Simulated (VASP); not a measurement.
# Ba2Na2H6PdAu (a cell with a defect): single point with PBE

The system is Ba2Na2H6PdAu (a cell with a defect).

```
Ba Pd Au Na H
1.0
     3.04633    5.25444    0.00178
    -2.99612    5.22546    0.00610
    -0.00433    0.00456    6.00915
Ba Pd Au Na H
2 1 1 2 6
Direct
  0.65238 0.64271 0.24362
  0.30466 0.34148 0.75198
  0.33940 0.32540 0.23749
  0.65571 0.68631 0.74633
  0.99866 0.99301 0.01985
  0.00378 0.01243 0.49149
  0.19118 0.13484 0.27030
  0.83812 0.34024 0.75058
  0.65850 0.14814 0.26348
  0.83233 0.80279 0.74427
  0.14884 0.66612 0.24628
  0.31189 0.88432 0.81346
```

The cell was built by a generator and needn't be a form met in nature.

```yaml
Program: VASP 6.6.1
Task: single point
Functional: PBE
Potentials_or_basis: VASP PAW PBE potentials, release 64 (Ba_sv, Pd, Au, Na_pv, H)
Cutoff: 520 eV
k_mesh: 3 × 3 × 3
Occupations: fermi-dirac, width 0.05 eV
Spin: no spin polarisation
Dipole_correction: no
Further_INCAR_settings: ALGO = Normal; EDIFF = 1e-06; NBANDS = 42
```

| Item | Value |
| --- | --- |
| Pressure | 4.8 GPa |
| Largest force | 2.502 eV/Å |
| Band gap on the k mesh | none (metal or under the smearing width) |

Forces in eV/Å, atoms in the order of the input:
```
Ba  -0.126  0.477  0.073
Ba   0.242  0.317 -0.251
Pd  -0.522 -0.394  0.412
Au  -0.662 -2.413  0.002
Na  -0.308 -0.252 -0.087
Na   0.078 -0.354  0.386
H   -0.098  0.286 -0.149
H   -0.149 -0.117  0.037
H    0.239  0.138 -0.075
H    0.173  2.380 -0.041
H    0.372 -0.212  0.048
H    0.762  0.142 -0.356
```

Stress tensor (GPa, compression positive):
```
 1.53  0.06 -0.13
 0.06  4.62 -0.53
-0.13 -0.53  8.12
```

Levels at points of the mesh, in eV from the Fermi level:
```
           k point  band 28  band 29  band 30  band 31  band 32  band 33
(0.00, 0.00, 0.00)    -3.05    -2.20    -1.96    -0.29     0.45     1.57
```

Run time: 2.7 min on 1 thread of Intel(R) Xeon(R) Platinum 8488C (Sapphire Rapids), with other jobs on the host, peak memory 0.39 GiB.

Caveat: the k mesh is coarse (spacing up to 0.40 Å⁻¹), so the values aren't converged. The run has no spin-orbit coupling, so splittings on Au, Ba are missing.
